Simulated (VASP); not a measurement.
Here is a VASP 6.6.1 calculation.

Contents of INCAR:

```
SYSTEM = MoSeS
ALGO = Normal
DIPOL = 0.5 0.5 0.632
EDIFF = 1E-7
ENCUT = 520
GGA = PS
IDIPOL = 3
ISIF = 2
ISMEAR = 0
IVDW = 12
LASPH = .True.
LCHARG = .False.
LDIPOL = .True.
LREAL = .False.
LWAVE = .False.
NBANDS = 20
NELM = 100
PREC = Accurate
SIGMA = 0.04
```

KPOINTS

```
k-points
0
Gamma
  12 12 1
  0 0 0
```

POSCAR

```
MoSeS
1.0
    3.1461890182      0.0000000000      0.0000000000
   -1.5730945091      2.7246796149      0.0000000000
    0.0000000000      0.0000000000     24.5200000000
S Mo Se
1 1 1
Direct
    0.6666666667      0.3333333333      0.5664807267
    0.3333333333      0.6666666667      0.6292097743
    0.6666666667      0.3333333333      0.6991608330
```

Potentials or basis: VASP PAW PBE potentials, release 64 (S, Mo_sv, Se).

The run is started by

```sh
$ cat potpaw_PBE.64/S/POTCAR potpaw_PBE.64/Mo_sv/POTCAR potpaw_PBE.64/Se/POTCAR > POTCAR
$ mpirun -np 1 vasp_std > vasp.out
```

Estimate the largest force.

0.066 eV/Å.

What does it give for the dispersion energy per atom?

-0.275 eV.

What does it give for the band gap on the k mesh?

1.68 eV, indirect (least direct gap 1.91 eV).

Forces on the atoms (eV/Å):
```
S    0.000  0.000 -0.066
Mo   0.000  0.000  0.004
Se   0.000  0.000  0.062
```

Caveat: the PAW data sets were made with another functional, which shifts forces and pressure a little. A hybrid or GW would open this gap; PBEsol tends to underestimate it.

Cost: the PBEsol+D3(BJ) single point behind this (3 atoms in its input) took 82 s of wall time on one MPI rank of AMD EPYC 9R45 (Zen 5). The host was shared with other jobs, which can slow a run.
